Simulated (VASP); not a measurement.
Li2Se (antifluorite):

```
Li2Se
1.0
    0.00000     3.00000     3.00000
    3.00000     0.00000     3.00000
    3.00000     3.00000     0.00000
Li Se
2 1
Direct
  0.25000   0.25000   0.25000
  0.75000   0.75000   0.75000
  0.00000   0.00000   0.00000
```

The lowest empty band near X, direction along the valley's axis, from mBJ (TB09) with spin-orbit coupling in VASP (PAW); its two spin partners are averaged. The gap over the points computed is 4.07 eV, and the next band on that side lies 2.80 eV away at the edge.

Run with 520 eV cut-off, 7×7×7 Γ-centred mesh, Gaussian smearing of 0.050 eV, potentials Li_sv Se.

| distance from the edge in k (1/Å) | distance in energy (meV) |
|---|---|
| 0.025 | 3.8 |
| 0.035 | 7.3 |
| 0.050 | 14.9 |
| 0.070 | 29.1 |

Task: Fit E(1 + αE) = ħ²k²/2m* (ħ²/2m0 = 3.810 eV Å²) and predict the row at 0.095 1/Å.

Result: The rows don't resolve α, so a parabola serves: the electron mass is m* = 0.641 m0, and so 53.7 meV. The run gave 53.4 meV, -0.3 meV from the fit.

Left out are points under 3 meV from the edge, since the levels carry 0.1 meV, and points farther than half the way to the next band.

The compound is Li2Se in the antifluorite structure. The cell was not relaxed at this level.
